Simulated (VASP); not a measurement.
Level of theory: PBE GGA, VASP's PBE PAW potentials (set 64) (plane waves; VASP).

VASP input:

POSCAR:
```
Yb
1
    0.0000000000     2.7657027291     2.7657027291
    2.7657027291     0.0000000000     2.7657027291
    2.7657027291     2.7657027291     0.0000000000
Yb
1
Direct
  0.0000000000   0.0000000000   0.0000000000
```

### INCAR
```
ALGO = Normal
EDIFF = 1E-7
ENCUT = 480
GGA = PE
ISIF = 2
ISMEAR = 0
LASPH = .True.
LCHARG = .False.
LMAXMIX = 6
LREAL = .False.
LWAVE = .False.
NELM = 100
PREC = Accurate
SIGMA = 0.05
SYSTEM = Yb
```

**KPOINTS**
```
kpoints
0
G
8 8 8
```

POTCAR, in this order: Yb_2 (PBE.64 set). Program: vasp_std.

What VASP printed:

**OSZICAR**
```
       N       E                     dE             d eps       ncg     rms          rms(c)
DAV:   1     0.222286282054E+01    0.22229E+01   -0.42245E+03   488   0.803E+02
DAV:   2    -0.142295367642E+01   -0.36458E+01   -0.36289E+01   552   0.462E+01
DAV:   3    -0.145557402909E+01   -0.32620E-01   -0.32576E-01   704   0.478E+00
DAV:   4    -0.145561694025E+01   -0.42911E-04   -0.42911E-04   592   0.148E-01
DAV:   5    -0.145561698675E+01   -0.46502E-07   -0.46512E-07   656   0.545E-03    0.728E+00
DAV:   6    -0.146388469648E+01   -0.82677E-02   -0.12365E-03   560   0.328E-01    0.437E+00
DAV:   7    -0.146863548289E+01   -0.47508E-02   -0.26865E-03   568   0.511E-01    0.553E-02
DAV:   8    -0.146865334527E+01   -0.17862E-04   -0.66164E-05   536   0.798E-02    0.138E-02
DAV:   9    -0.146865641383E+01   -0.30686E-05   -0.62860E-06   648   0.259E-02    0.366E-03
DAV:  10    -0.146865525261E+01    0.11612E-05   -0.29154E-06   480   0.135E-02    0.295E-03
DAV:  11    -0.146865531480E+01   -0.62191E-07   -0.98432E-08   416   0.277E-03
   1 F= -.14686553E+01 E0= -.14681133E+01  d E =-.108396E-02
```

OUTCAR:
```
------------------------ aborting loop because EDIFF is reached ----------------------------------------
  FORCE on cell =-STRESS in cart. coord.  units (eV):
  Direction    XX          YY          ZZ          XY          YZ          ZX
  --------------------------------------------------------------------------------------
  Total       -0.2142933     -0.2142933     -0.2142933      0.0000000     -0.0000000      0.0000000
  in kB       -8.1147038     -8.1147038     -8.1147038      0.0000000     -0.0000000      0.0000000
  external PRESSURE =      -8.1147038 kB  Pullay stress =       0.0000000 kB
  volume of cell :       42.31
      direct lattice vectors                 reciprocal lattice vectors
     0.000000000  2.765702729  2.765702729    -0.180785879  0.180785879  0.180785879
     2.765702729  0.000000000  2.765702729     0.180785879 -0.180785879  0.180785879
     2.765702729  2.765702729  0.000000000     0.180785879  0.180785879 -0.180785879
 POSITION                                       TOTAL-FORCE (eV/Angst)
 -----------------------------------------------------------------------------------
      0.00000      0.00000      0.00000         0.000000      0.000000     -0.000000
 -----------------------------------------------------------------------------------
    total drift:                               -0.000000     -0.000000     -0.000000
  FREE ENERGIE OF THE ION-ELECTRON SYSTEM (eV)
  ---------------------------------------------------
  free  energy   TOTEN  =        -1.4686553148 eV

  energy  without entropy=       -1.4675713581  energy(sigma->0) =       -1.46811334
```
(Selected blocks of OUTCAR.)

The 4f electrons are frozen in the core of the lanthanide potential, so the 4f bands are missing. In divalent Yb metal this shell is full and carries no moment.

The crystal is elemental Yb in the fcc structure. This cell was stretched on purpose by 2% along every axis.
